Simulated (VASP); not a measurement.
Computed with PBE GGA, VASP's PBE PAW potentials (set 64) (plane waves; VASP 6.6.1).

A VASP calculation is set up with these files.

INCAR:
```
# general
SYSTEM    =  Al
PREC      =  Accurate
ENCUT     =  400
LREAL     =  F
LASPH     =  T
KSPACING  =  0.4
KGAMMA    =  F

# electronic loop
EDIFF     =  1E-6
NELM      =  100
ALGO      =  Normal

# smearing
ISMEAR    =  1
SIGMA     =  0.1

# functional
GGA       =  PE

# ions
ISIF      =  2

# output
LWAVE     =  F
LCHARG    =  F
```

POSCAR:
```
Al
1
    0.0000000000     2.0250000000     2.0250000000
    2.0250000000     0.0000000000     2.0250000000
    2.0250000000     2.0250000000     0.0000000000
Al
1
Direct
  0.0000000000   0.0000000000   0.0000000000
```

POTCAR, in this order: Al (PBE.64 set). Program: vasp_std.

What VASP printed:

**OSZICAR**
```
       N       E                     dE             d eps       ncg     rms          rms(c)
DAV:   1    -0.227984098246E+01   -0.22798E+01   -0.81431E+02   215   0.269E+02
DAV:   2    -0.380170780248E+01   -0.15219E+01   -0.15206E+01   275   0.271E+01
DAV:   3    -0.381235733005E+01   -0.10650E-01   -0.10647E-01   265   0.255E+00
DAV:   4    -0.381238896954E+01   -0.31639E-04   -0.31640E-04   270   0.134E-01
DAV:   5    -0.381238915820E+01   -0.18866E-06   -0.18833E-06   275   0.825E-03    0.131E+00
DAV:   6    -0.379968913985E+01    0.12700E-01   -0.15869E-03   235   0.303E-01    0.768E-01
DAV:   7    -0.379021546244E+01    0.94737E-02   -0.48925E-03   250   0.495E-01    0.148E-01
DAV:   8    -0.379021574648E+01   -0.28404E-06   -0.23565E-05   245   0.528E-02    0.874E-03
DAV:   9    -0.379021343698E+01    0.23095E-05   -0.14774E-06   220   0.821E-03    0.114E-03
DAV:  10    -0.379021316162E+01    0.27536E-06   -0.77000E-09   120   0.101E-03
   1 F= -.37902132E+01 E0= -.37898875E+01  d E =-.976947E-03
```

**OUTCAR**
```
------------------------ aborting loop because EDIFF is reached ----------------------------------------
  FORCE on cell =-STRESS in cart. coord.  units (eV):
  Direction    XX          YY          ZZ          XY          YZ          ZX
  --------------------------------------------------------------------------------------
  Total       -0.1277191     -0.1277191     -0.1277191     -0.0000000      0.0000000      0.0000000
  in kB      -12.3214389    -12.3214389    -12.3214389     -0.0000000      0.0000000      0.0000000
  external PRESSURE =     -12.3214389 kB  Pullay stress =       0.0000000 kB
  volume of cell :       16.61
      direct lattice vectors                 reciprocal lattice vectors
     0.000000000  2.025000000  2.025000000    -0.246913580  0.246913580  0.246913580
     2.025000000  0.000000000  2.025000000     0.246913580 -0.246913580  0.246913580
     2.025000000  2.025000000  0.000000000     0.246913580  0.246913580 -0.246913580
 POSITION                                       TOTAL-FORCE (eV/Angst)
 -----------------------------------------------------------------------------------
      0.00000      0.00000      0.00000         0.000000      0.000000      0.000000
 -----------------------------------------------------------------------------------
    total drift:                               -0.000000     -0.000000     -0.000000
  FREE ENERGIE OF THE ION-ELECTRON SYSTEM (eV)
  ---------------------------------------------------
  free  energy   TOTEN  =        -3.7902131616 eV

  energy  without entropy=       -3.7892362149  energy(sigma->0) =       -3.78988751
```
(Selected blocks of OUTCAR.)

OUTCAR:
```
 val. band max:        8.0712154875   @ k =  -0.2857   0.2857   0.0000

 cond. band min:       8.1477589371   @ k =  -0.2857   0.4286   0.1429


 Fermi energy:         8.0770761815

 k-point     1 :       0.0000    0.0000    0.0000
  band No.  band energies     occupation
      1      -3.1553      2.00000
      2      20.5203      0.00000
      3      20.5203      0.00000
      4      20.5203      0.00000
      5      21.9605      0.00000

 k-point     2 :       0.1429    0.0000    0.0000
  band No.  band energies     occupation
      1      -2.6038      2.00000
      2      15.5008      0.00000
      3      19.4167      0.00000
      4      19.4167      0.00000
      5      22.5351      0.00000

 k-point     3 :       0.2857    0.0000    0.0000
  band No.  band energies     occupation
      1      -0.9618      2.00000
      2      10.0695     -0.00000
      3      18.6985      0.00000
      4      18.6985      0.00000
      5      22.0090      0.00000

 k-point     4 :       0.4286    0.0000    0.0000
  band No.  band energies     occupation
      1       1.7341      2.00000
      2       5.4395      2.00000
      3      18.8803      0.00000
      4      18.8803      0.00000
      5      19.9953      0.00000

 k-point     5 :       0.1429    0.1429    0.0000
  band No.  band energies     occupation
      1      -2.4204      2.00000
      2      17.4090      0.00000
      3      17.4090      0.00000
      4      17.6355      0.00000
      5      20.5341      0.00000

 k-point     6 :       0.2857    0.1429    0.0000
  band No.  band energies     occupation
      1      -1.1433      2.00000
      2      12.2023      0.00000
      3      16.3253      0.00000
      4      17.8663      0.00000
      5      18.2677      0.00000

 k-point     7 :       0.4286    0.1429    0.0000
  band No.  band energies     occupation
      1       1.1983      2.00000
      2       7.3341      2.00000
      3      15.7676      0.00000
...
```

The compound is Al in the fcc structure. The cell was not relaxed at this level. The run is one of a series of settings (KGAMMA = .FALSE., KSPACING = 0.4, KPOINTS file removed against the base run), some of them coarse on purpose. Here KSPACING gives only a 7 × 7 × 7 mesh. Al is a metal: the gap between the printed band edges comes from the few k-points sampled, and the energy and pressure shouldn't be taken as converged with the mesh either.
